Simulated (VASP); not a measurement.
VASP runs on TiIn (space group P4/mmm) share one base input (PBEsol GGA, plane waves, VASP's PBE PAW potentials (set 64)) and change the settings named in each case.

INCAR:
```
SYSTEM = TiIn
PREC = Accurate
ENCUT = 300
EDIFF = 1E-6
NELM = 100
ALGO = Normal
LREAL = .FALSE.
LASPH = .TRUE.
ISMEAR = -1
SIGMA = 0.1
GGA = PS
LMAXMIX = 4
LWAVE = .FALSE.
LCHARG = .FALSE.
ISIF = 2
```

### KPOINTS
```
Automatic mesh
0
Gamma
15 15 10
0 0 0
```

### POSCAR
```
TiIn
1
    2.9635110000     0.0000000000     0.0000000000
    0.0000000000     2.9635110000     0.0000000000
    0.0000000000     0.0000000000     4.2393040000
Ti In
1 1
Direct
  0.5000000000   0.5000000000   0.5000000000
  0.0000000000   0.0000000000   0.0000000000
```

POTCAR, in this order: Ti_sv In_d (PBE.64 set). Program: vasp_std.

```tsv
change	E (eV/atom)	P (GPa)	−TS (eV)
base run	-5.8832	-1.59	-0.0542
GGA removed, POTCAR Ti_sv In_d (LDA.64 set)	-6.1286	-5.10	-0.0551
GGA_COMPAT = .FALSE., LNONCOLLINEAR = .TRUE., LSORBIT = .TRUE., MAGMOM = 0.0 0.0 0.0 0.0 0.0 0.0, program vasp_ncl	-5.9062	-1.61	-0.0543
KPOINTS 1×1×1 Γ-centred mesh	-7.6465	-7.59	-0.1621
```
 Energies of different potentials or functionals have different zeros.

The structure comes from a computed database's TiIn entry (P4/mmm); how it stands against other phases isn't given here. The cell was not relaxed at this level. The electron count is odd and the run is not spin-polarised, which forces a metal.
